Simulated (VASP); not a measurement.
Computed with optB88-vdW, VASP's PBE PAW potentials (set 64) (plane waves; VASP).

VASP input:

POSCAR:
```
MoSe2
1
    3.3331866255     0.0000000000     0.0000000000
   -1.6665933128     2.8866247313     0.0000000000
    0.0000000000     0.0000000000    13.1711537648
Mo Se
2 4
Direct
  0.6666670000   0.3333330000   0.7500000000
  0.3333330000   0.6666670000   0.2500000000
  0.6666670000   0.3333330000   0.3790000000
  0.3333330000   0.6666670000   0.8790000000
  0.3333330000   0.6666670000   0.6210000000
  0.6666670000   0.3333330000   0.1210000000
```

**INCAR**
```
# general
SYSTEM   = MoSe2
PREC     = Normal
ENCUT    = 400
LREAL    = .False.
LASPH    = .True.

# electronic loop
EDIFF    = 1E-5   # SCF stop (eV)
NELM     = 100
NELMIN   = 4
ALGO     = Fast   # Davidson, then RMM-DIIS
LMAXMIX  = 4   # l cut-off of mixed one-centre charges

# smearing
ISMEAR   = 0   # Gaussian
SIGMA    = 0.05   # width (eV)

# functional
GGA      = BO
LUSE_VDW = .True.
AGGAC    = 0.0
PARAM1   = 0.1833333333
PARAM2   = 0.22

# ions
IBRION   = 2
NSW      = 20
ISIF     = 2   # forces and stress, cell fixed
EDIFFG   = -0.03

# output
LWAVE    = .False.
LCHARG   = .False.
```

### KPOINTS
```
Automatic mesh
0
Gamma
10 10 3
0 0 0
```

POTCAR, in this order: Mo_sv Se (PBE.64 set). Program: vasp_std.

The run wrote:

### OUTCAR
```
 ion  position               nearest neighbor table
   1  0.667  0.333  0.750-   4 2.57   5 2.57   4 2.57   5 2.57   4 2.57   5 2.57
   2  0.333  0.667  0.250-   3 2.57   6 2.57   3 2.57   6 2.57   3 2.57   6 2.57
   3  0.667  0.333  0.379-   2 2.57   2 2.57   2 2.57
   4  0.333  0.667  0.879-   1 2.57   1 2.57   1 2.57
   5  0.333  0.667  0.621-   1 2.57   1 2.57   1 2.57
   6  0.667  0.333  0.121-   2 2.57   2 2.57   2 2.57
  LATTYP: Found a hexagonal cell.
 ALAT       =     3.3331866255
 C/A-ratio  =     3.9515200451
 Subroutine PRICEL returns:
 Original cell was already a primitive cell.
 Subroutine GETGRP returns: Found 24 space group operations
The static configuration has the point symmetry D_3d.
 The point group associated with its full space group is D_6h.
The dynamic configuration has the point symmetry D_3d.
 Subroutine INISYM returns: Found 24 space group operations
 Subroutine IBZKPT returns following result:
 Found     28 irreducible k-points:

 Following reciprocal coordinates:
            Coordinates               Weight
  0.000000  0.000000  0.000000      1.000000
  0.100000 -0.000000  0.000000      6.000000
  0.200000 -0.000000  0.000000      6.000000
  0.300000 -0.000000  0.000000      6.000000
  0.400000 -0.000000  0.000000      6.000000
  0.500000  0.000000  0.000000      3.000000
  0.100000  0.100000  0.000000      6.000000
  0.200000  0.100000  0.000000     12.000000
  0.300000  0.100000  0.000000     12.000000
  0.400000  0.100000  0.000000     12.000000
  0.200000  0.200000  0.000000      6.000000
  0.300000  0.200000  0.000000     12.000000
  0.400000  0.200000  0.000000      6.000000
  0.300000  0.300000  0.000000      6.000000
  0.000000  0.000000  0.333333      2.000000
  0.100000 -0.000000  0.333333     12.000000
  0.200000 -0.000000  0.333333     12.000000
  0.300000 -0.000000  0.333333     12.000000
...
```

### OSZICAR
```
       N       E                     dE             d eps       ncg     rms          rms(c)
DAV:   1     0.383716435520E+03    0.38372E+03   -0.25792E+04  2064   0.127E+03
DAV:   2    -0.857213900876E+01   -0.39229E+03   -0.38324E+03  2207   0.339E+02
DAV:   3    -0.286371309962E+02   -0.20065E+02   -0.19835E+02  2207   0.666E+01
DAV:   4    -0.291016701664E+02   -0.46454E+00   -0.46283E+00  2162   0.963E+00
DAV:   5    -0.291130826032E+02   -0.11412E-01   -0.11401E-01  2283   0.134E+00    0.219E+01
RMM:   6    -0.277812164562E+02    0.13319E+01   -0.18725E+01  1863   0.176E+01    0.621E+00
RMM:   7    -0.270691714882E+02    0.71204E+00   -0.33487E+00  1757   0.815E+00    0.510E+00
RMM:   8    -0.269975695791E+02    0.71602E-01   -0.76343E-01  1752   0.387E+00    0.805E-01
RMM:   9    -0.270016534245E+02   -0.40838E-02   -0.22118E-01  1927   0.155E+00    0.607E-01
RMM:  10    -0.269987909160E+02    0.28625E-02   -0.47282E-02  1817   0.103E+00    0.146E-01
RMM:  11    -0.269993781761E+02   -0.58726E-03   -0.10929E-02  2030   0.338E-01    0.432E-02
RMM:  12    -0.269995537977E+02   -0.17562E-03   -0.18937E-03  2095   0.128E-01    0.183E-02
RMM:  13    -0.269995943465E+02   -0.40549E-04   -0.45315E-04  1750   0.533E-02    0.609E-03
RMM:  14    -0.269996048133E+02   -0.10467E-04   -0.12211E-04  1355   0.262E-02    0.329E-03
RMM:  15    -0.269996080734E+02   -0.32601E-05   -0.37077E-05  1161   0.131E-02
   1 F= -.26999608E+02 E0= -.26999608E+02  d E =-.269996E+02
       N       E                     dE             d eps       ncg     rms          rms(c)
DAV:   1    -0.270095465977E+02   -0.99418E-02   -0.96907E-01  2023   0.372E+00    0.691E-01
RMM:   2    -0.270126635739E+02   -0.31170E-02   -0.38690E-02  1739   0.776E-01    0.266E-01
RMM:   3    -0.270131096884E+02   -0.44611E-03   -0.44381E-03  1663   0.291E-01    0.141E-01
RMM:   4    -0.270131659492E+02   -0.56261E-04   -0.73894E-04  1587   0.119E-01    0.272E-02
RMM:   5    -0.270131715502E+02   -0.56010E-05   -0.22108E-04  1664   0.628E-02    0.257E-02
RMM:   6    -0.270131717885E+02   -0.23836E-06   -0.37849E-05  1213   0.231E-02
   2 F= -.27013172E+02 E0= -.27013172E+02  d E =-.135637E-01
       N       E                     dE             d eps       ncg     rms          rms(c)
DAV:   1    -0.270136912918E+02   -0.51974E-03   -0.88929E-02  2086   0.113E+00    0.208E-01
RMM:   2    -0.270139716627E+02   -0.28037E-03   -0.34831E-03  1571   0.234E-01    0.837E-02
RMM:   3    -0.270140133590E+02   -0.41696E-04   -0.39453E-04  1556   0.877E-02    0.430E-02
RMM:   4    -0.270140208550E+02   -0.74960E-05   -0.65498E-05  1439   0.355E-02
   3 F= -.27014021E+02 E0= -.27014021E+02  d E =-.144128E-01
```

OUTCAR:
```
------------------------ aborting loop because EDIFF is reached ----------------------------------------
  FORCE on cell =-STRESS in cart. coord.  units (eV):
  Direction    XX          YY          ZZ          XY          YZ          ZX
  --------------------------------------------------------------------------------------
  Total       -0.2525960     -0.2525961     -0.2537576      0.0000000      0.0000000      0.0000000
  in kB       -3.1934733     -3.1934743     -3.2081593      0.0000000      0.0000000      0.0000000
  external PRESSURE =      -3.1983690 kB  Pullay stress =       0.0000000 kB
  volume of cell :      126.73
      direct lattice vectors                 reciprocal lattice vectors
     3.333186626  0.000000000  0.000000000     0.300013204  0.173212678  0.000000000
    -1.666593313  2.886624731  0.000000000     0.000000000  0.346425356  0.000000000
     0.000000000  0.000000000 13.171153765     0.000000000  0.000000000  0.075923493
  FREE ENERGIE OF THE ION-ELECTRON SYSTEM (eV)
  ---------------------------------------------------
  free  energy   TOTEN  =       -27.0140208550 eV

  energy  without entropy=      -27.0140208550  energy(sigma->0) =      -27.01402085

 reached required accuracy - stopping structural energy minimisation
```
(Selected blocks of OUTCAR.)

**CONTCAR**
```
MoSe2
   1.00000000000000
     3.3331866255000002    0.0000000000000000    0.0000000000000000
    -1.6665933127999999    2.8866247313000000    0.0000000000000000
     0.0000000000000000    0.0000000000000000   13.1711537647999997
  Mo              Se
     2     4
Direct
     0.6666669999999968    0.3333330000000032    0.7500000000000000
     0.3333330000000032    0.6666669999999968    0.2500000000000000
     0.6666669999999968    0.3333330000000032    0.3773984449449444
     0.3333330000000032    0.6666669999999968    0.8773984449449443
     0.3333330000000032    0.6666669999999968    0.6226015550550557
     0.6666669999999968    0.3333330000000032    0.1226015550550556
```

**OUTCAR**
```
 val. band max:        5.7612930777   @ k =   0.0000   0.0000   0.0000

 cond. band min:       6.6499611161   @ k =   0.2000   0.2000   0.0000


 Fermi energy:         6.0024048418

 k-point     1 :       0.0000    0.0000    0.0000
  band No.  band energies     occupation
      1     -55.4531      2.00000
      2     -55.4531      2.00000
      3     -29.5891      2.00000
      4     -29.5890      2.00000
      5     -29.4414      2.00000
      6     -29.4413      2.00000
      7     -29.4410      2.00000
      8     -29.4410      2.00000
      9      -8.8070      2.00000
     10      -8.5642      2.00000
     11      -7.9207      2.00000
     12      -7.5639      2.00000
     13      -0.3568      2.00000
     14       0.6596      2.00000
     15       2.6075      2.00000
     16       3.3256      2.00000
     17       3.3256      2.00000
     18       3.3399      2.00000
     19       3.3399      2.00000
     20       4.2634      2.00000
     21       4.2635      2.00000
     22       4.3043      2.00000
     23       4.3043      2.00000
     24       4.8146      2.00000
     25       4.9428      2.00000
     26       5.7613      2.00000
     27       8.1473      0.00000
     28       8.1490      0.00000
     29       8.2063      0.00000
     30       8.2069      0.00000
     31       8.2914      0.00000

 k-point     2 :       0.1000   -0.0000    0.0000
  band No.  band energies     occupation
      1     -55.4512      2.00000
      2     -55.4512      2.00000
      3     -29.5850      2.00000
      4     -29.5847      2.00000
      5     -29.4632      2.00000
      6     -29.4629      2.00000
      7     -29.4463      2.00000
      8     -29.4461      2.00000
      9      -8.6778      2.00000
     10      -8.4382      2.00000
     11      -7.8437      2.00000
     12      -7.4998      2.00000
     13      -0.1938      2.00000
     14       0.8194      2.00000
     15       2.4440      2.00000
     16       2.9859      2.00000
     17       3.0158      2.00000
...
```

The compound is MoSe2 in the 2H layered structure. This run relaxes the ions in a fixed cell. Symmetry was kept, so distortions that lower it aren't found.
